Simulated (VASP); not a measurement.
Method: HSE06 screened hybrid (exact exchange on a k-mesh reduced by 3x3x1), VASP's PBE PAW potentials (set 64) (plane waves; VASP 6.6.1).

Input for VASP

### KPOINTS
```
Regular mesh
0
Gamma
12 12 1
0 0 0
```

File POSCAR:
```
MoSe2 monolayer
22.0987390
  0.1502234077   0.0000000000   0.0000000000
 -0.0751117038   0.1300972960   0.0000000000
  0.0000000000   0.0000000000   1.0000000076
Mo Se
1 2
Direct
  0.6666670000   0.3333330000   0.5000000000
  0.3333330000   0.6666670000   0.5755719702
  0.3333330000   0.6666670000   0.4244280298
```

INCAR:
```
SYSTEM = MoSe2 monolayer
PREC = Normal
ENCUT = 400
EDIFF = 1E-5
NELM = 50
ALGO = Normal
LREAL = .FALSE.
LASPH = .TRUE.
ISMEAR = 0
SIGMA = 0.05
GGA = PE
LMAXMIX = 4
LWAVE = .FALSE.
LCHARG = .FALSE.
NELMIN = 4
HFSCREEN = 0.2
AEXX = 0.25
LHFCALC = .TRUE.
PRECFOCK = Fast
ISYM = 3
ISIF = 0
LVHAR = .TRUE.
NKREDX = 3
NKREDY = 3
```

POTCAR, in this order: Mo_sv Se (PBE.64 set). Program: vasp_std. Read from the step before: WAVECAR.

Output of the run:

File OSZICAR:
```
       N       E                     dE             d eps       ncg     rms          rms(c)
DAV:   1    -0.241107510283E+02   -0.24111E+02   -0.94025E-01   691   0.733E+00    0.293E+00
DAV:   2    -0.240776843636E+02    0.33067E-01   -0.21937E-01   670   0.369E+00    0.154E+00
DAV:   3    -0.240820628545E+02   -0.43785E-02   -0.77913E-03   703   0.648E-01    0.851E-01
DAV:   4    -0.240802235447E+02    0.18393E-02   -0.12530E-02   662   0.642E-01    0.453E-01
DAV:   5    -0.240802227915E+02    0.75326E-06   -0.14798E-03   647   0.326E-01    0.235E-01
DAV:   6    -0.240802190618E+02    0.37297E-05   -0.64592E-04   691   0.154E-01    0.134E-01
DAV:   7    -0.240802087914E+02    0.10270E-04   -0.89699E-05   712   0.840E-02    0.675E-02
DAV:   8    -0.240802174615E+02   -0.86702E-05   -0.25442E-05   536   0.296E-02
   1 F= -.24080217E+02 E0= -.24080217E+02  d E =-.217779E-21
```

File OUTCAR:
```
------------------------ aborting loop because EDIFF is reached ----------------------------------------
  volume of cell :      210.92
      direct lattice vectors                 reciprocal lattice vectors
     3.319747878  0.000000000  0.000000000     0.301227695  0.173913879  0.000000000
    -1.659873939  2.874986189  0.000000000     0.000000000  0.347827758  0.000000000
     0.000000000  0.000000000 22.098739169     0.000000000  0.000000000  0.045251450
 POSITION                                       TOTAL-FORCE (eV/Angst)
 -----------------------------------------------------------------------------------
      1.65988      0.95833     11.04937        -0.000000      0.000000     -0.000000
     -0.00000      1.91666     12.71941         0.000000     -0.000000     -0.578103
     -0.00000      1.91666      9.37932         0.000000     -0.000000      0.578103
 -----------------------------------------------------------------------------------
    total drift:                               -0.002038      0.001148     -0.000000
  FREE ENERGIE OF THE ION-ELECTRON SYSTEM (eV)
  ---------------------------------------------------
  free  energy   TOTEN  =       -24.0802174615 eV

  energy  without entropy=      -24.0802174615  energy(sigma->0) =      -24.08021746

  exchange ACFDT corr.  =         0.00000000  see jH, gK, PRB 81, 115126
```
(Selected blocks of OUTCAR.)

OUTCAR:
```
 val. band max:       -2.4854264166   @ k =   0.3333   0.3333   0.0000

 cond. band min:      -0.5228158747   @ k =   0.3333   0.3333   0.0000


 Fermi energy:        -2.1612590290

 k-point     1 :       0.0000    0.0000    0.0000
  band No.  band energies     occupation
      1     -67.3719      2.00000
      2     -40.0924      2.00000
      3     -39.9034      2.00000
      4     -39.9034      2.00000
      5     -18.1093      2.00000
      6     -16.9788      2.00000
      7      -8.5347      2.00000
      8      -4.9639      2.00000
      9      -4.9639      2.00000
     10      -4.5648      2.00000
     11      -3.7720      2.00000
     12      -3.7719      2.00000
     13      -2.7742      2.00000
     14       1.0348      0.00000
     15       1.0348      0.00000
     16       1.2838      0.00000
     17       1.2838      0.00000

 k-point     2 :       0.0833    0.0000    0.0000
  band No.  band energies     occupation
      1     -67.3686      2.00000
      2     -40.0844      2.00000
      3     -39.9206      2.00000
      4     -39.9097      2.00000
      5     -18.0082      2.00000
      6     -16.9259      2.00000
      7      -8.4055      2.00000
      8      -5.2227      2.00000
      9      -4.8816      2.00000
     10      -4.8610      2.00000
     11      -3.9495      2.00000
     12      -3.6388      2.00000
     13      -2.8190      2.00000
     14       0.7734      0.00000
     15       0.8528      0.00000
     16       1.1222      0.00000
     17       1.1965      0.00000

 k-point     3 :       0.1667   -0.0000    0.0000
  band No.  band energies     occupation
      1     -67.3636      2.00000
      2     -40.0744      2.00000
      3     -39.9772      2.00000
      4     -39.9233      2.00000
      5     -17.7126      2.00000
      6     -16.7682      2.00000
      7      -8.0612      2.00000
      8      -5.8783      2.00000
      9      -5.4864      2.00000
     10      -4.5559      2.00000
     11      -4.3663      2.00000
...
```

Exact exchange is summed on a reduced mesh (NKRED).

The cell is a sheet with vacuum, built from MoSe2 (2H layered). The cell's shape comes from a PBE relaxation.
